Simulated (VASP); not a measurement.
VASP runs on Hf (space group P6_3/mmc) share one base input (PBE GGA, plane waves, VASP's PBE PAW potentials (set 64)) and change the settings named in each case.

### KPOINTS
```
K-points
0
G
 16 16 9
```

**POSCAR**
```
Hf
1.0
  3.2201540000   0.0000000000   0.0000000000
 -1.6100770000   2.7887350000   0.0000000000
  0.0000000000   0.0000000000   5.0889320000
Hf
2
Cartesian
 -0.0000016101   1.8591575962   1.2722330000
  1.6100786101   0.9295774038   3.8166990000
```

**INCAR**
```
ALGO = Normal
EDIFF = 1E-6
ENCUT = 300
GGA = PE
ISIF = 2
ISMEAR = 0
LASPH = .True.
LCHARG = .False.
LMAXMIX = 6
LREAL = .False.
LWAVE = .False.
NELM = 100
PREC = Accurate
SIGMA = 0.136
SYSTEM = Hf
```

POTCAR, in this order: Hf_pv (PBE.64 set). Program: vasp_std.

```json
[
 {"change": "base run", "E(σ→0) (eV/atom)": "-9.9194", "pressure (GPa)": "-2.22", "−TS (eV)": "-0.0142"},
 {"change": "GGA = PS", "E(σ→0) (eV/atom)": "-10.4750", "pressure (GPa)": "-6.45", "−TS (eV)": "-0.0144"},
 {"change": "GGA_COMPAT = .FALSE., LNONCOLLINEAR = .TRUE., LSORBIT = .TRUE., MAGMOM = 0.0 0.0 0.0 0.0 0.0 0.0, program vasp_ncl", "E(σ→0) (eV/atom)": "-10.5987", "pressure (GPa)": "-2.52", "−TS (eV)": "-0.0146"},
 {"change": "KPOINTS 3×3×2 Γ-centred mesh", "E(σ→0) (eV/atom)": "-9.9476", "pressure (GPa)": "-2.55", "−TS (eV)": "-0.0047"}
]
```
 Energies of different potentials or functionals have different zeros.

The structure comes from a computed database's Hf entry; how it stands against other phases isn't given here. The cell was not relaxed at this level, its lattice was scaled by up to 2.5 %.
